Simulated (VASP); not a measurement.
Level of theory: PBEsol GGA, VASP's PBE PAW potentials (set 64) (plane waves; VASP).

Input for VASP

### POSCAR
```
TmS
1
    0.0000000000     2.6800779339     2.6800779339
    2.6800779339     0.0000000000     2.6800779339
    2.6800779339     2.6800779339     0.0000000000
Tm S
1 1
Direct
  0.5000000000   0.5000000000   0.5000000000
  0.0000000000   0.0000000000   0.0000000000
```

### INCAR
```
SYSTEM = TmS
PREC = Accurate
ENCUT = 400
EDIFF = 1E-7
NELM = 100
ALGO = Normal
LREAL = .FALSE.
LASPH = .TRUE.
ISMEAR = 0
SIGMA = 0.05
GGA = PS
LMAXMIX = 6
LWAVE = .FALSE.
LCHARG = .FALSE.
LORBIT = 11
ICHARG = 11
```

File KPOINTS:
```
k-points along high-symmetry lines
15
Line-mode
Reciprocal
  0.000000   0.000000   0.000000 ! GAMMA
  0.500000   0.000000   0.500000 ! X

  0.500000   0.000000   0.500000 ! X
  0.625000   0.250000   0.625000 ! U

  0.375000   0.375000   0.750000 ! K
  0.000000   0.000000   0.000000 ! GAMMA

  0.000000   0.000000   0.000000 ! GAMMA
  0.500000   0.500000   0.500000 ! L

  0.500000   0.500000   0.500000 ! L
  0.500000   0.250000   0.750000 ! W

  0.500000   0.250000   0.750000 ! W
  0.500000   0.000000   0.500000 ! X
```

POTCAR, in this order: Tm_3 S (PBE.64 set). Program: vasp_std. Read from the step before: CHGCAR.

Output

**OUTCAR**
```
 ion  position               nearest neighbor table
   1  0.500  0.500  0.500-   2 2.68   2 2.68   2 2.68   2 2.68   2 2.68   2 2.68
   2  0.000  0.000  0.000-   1 2.68   1 2.68   1 2.68   1 2.68   1 2.68   1 2.68
  LATTYP: Found a face centered cubic cell.
 ALAT       =     5.3601558678
 Subroutine PRICEL returns:
 Original cell was already a primitive cell.
 Subroutine GETGRP returns: Found 48 space group operations
The static configuration has the point symmetry O_h .
The dynamic configuration has the point symmetry O_h .
 Subroutine INISYM returns: Found 48 space group operations
   k-points           NKPTS =     90   k-points in BZ     NKDIM =     90   number of bands    NBANDS=     11
   number of dos      NEDOS =    301   number of ions     NIONS =      2
   total plane-waves  NPLWV =  21952
   dimension x,y,z NGX =    28 NGY =   28 NGZ =   28
   dimension x,y,z NGXF=    56 NGYF=   56 NGZF=   56
   ions per type =               1   1
   PREC   = accura    normal or accurate (medium, high low for compatibility)
   ISTART =      0    job   : 0-new  1-cont  2-samecut
   ICHARG =     11    charge: 1-file 2-atom 10-const
   ISPIN  =      1    spin polarized calculation?
   LNONCOLLINEAR =      F non collinear calculations
   LSORBIT =      F    spin-orbit coupling
   INIWAV =      1    electr: 0-lowe 1-rand  2-diag
   ENCUT  =  400.0 eV  29.40 Ry    5.42 a.u.   6.18  6.18  6.18*2*pi/ulx,y,z
...
```

### OSZICAR
```
       N       E                     dE             d eps       ncg     rms          rms(c)
DAV:   1     0.543772336386E+02    0.54377E+02   -0.57023E+03  1988   0.102E+03
DAV:   2    -0.593061976332E+01   -0.60308E+02   -0.56028E+02  2499   0.281E+02
DAV:   3    -0.118263593302E+02   -0.58957E+01   -0.54209E+01  3179   0.538E+01
DAV:   4    -0.120253142628E+02   -0.19895E+00   -0.19553E+00  3060   0.753E+00
DAV:   5    -0.120302330608E+02   -0.49188E-02   -0.44812E-02  2897   0.103E+00
DAV:   6    -0.120306454509E+02   -0.41239E-03   -0.38516E-03  3107   0.160E-01
DAV:   7    -0.120306593984E+02   -0.13947E-04   -0.13904E-04  2881   0.233E-02
DAV:   8    -0.120306612173E+02   -0.18190E-05   -0.18179E-05  2698   0.498E-03
DAV:   9    -0.120306614095E+02   -0.19215E-06   -0.19290E-06  1977   0.104E-03
DAV:  10    -0.120306614349E+02   -0.25388E-07   -0.25166E-07  1759   0.341E-04
   1 F= -.12030661E+02 E0= -.12028753E+02  d E =-.381703E-02
```

**OUTCAR**
```
 val. band max:        6.6129055356   @ k =   0.0357   0.0000   0.0357

 cond. band min:       6.6615035020   @ k =   0.0000   0.0000   0.0000



 k-point     1 :       0.0000    0.0000    0.0000
  band No.  band energies     occupation
      1     -19.1056      2.00000
      2     -19.1056      2.00000
      3     -19.1056      2.00000
      4      -8.7937      2.00000
      5       3.4405      2.00000
      6       3.4405      2.00000
      7       3.4405      2.00000
      8       6.6615      0.75050
      9       6.6615      0.75050
     10       6.6615      0.75050
     11       7.6363      0.00000

 k-point     2 :       0.0357    0.0000    0.0357
  band No.  band energies     occupation
      1     -19.1108      2.00000
      2     -19.1071      2.00000
      3     -19.1071      2.00000
      4      -8.7706      2.00000
      5       3.2530      2.00000
      6       3.4062      2.00000
      7       3.4062      2.00000
      8       6.6129      1.70930
      9       6.7465      0.00648
     10       6.7465      0.00648
     11       7.6513      0.00000

 k-point     3 :       0.0714    0.0000    0.0714
  band No.  band energies     occupation
      1     -19.1258      2.00000
      2     -19.1116      2.00000
      3     -19.1116      2.00000
      4      -8.7035      2.00000
      5       2.7971      2.00000
      6       3.3148      2.00000
      7       3.3148      2.00000
      8       6.4753      2.00000
      9       6.9890      0.00000
     10       6.9890      0.00000
     11       7.6972      0.00000

 k-point     4 :       0.1071    0.0000    0.1071
  band No.  band energies     occupation
      1     -19.1493      2.00000
      2     -19.1188      2.00000
      3     -19.1188      2.00000
      4      -8.5991      2.00000
      5       2.2428      2.00000
      6       3.1915      2.00000
      7       3.1915      2.00000
      8       6.2694      2.00000
      9       7.3598      0.00000
     10       7.3598      0.00000
...
```

The 4f electrons are frozen in the core of the lanthanide potential, so 4f levels, which can set the real gap, and their magnetism are missing. The density is held fixed in this step, so its total energy and stress have no physical meaning.

The structure comes from a computed database's TmS entry (Fm-3m); how it stands against other phases isn't given here. It was relaxed first. The electron count is odd and the run is not spin-polarised, which forces a metal.
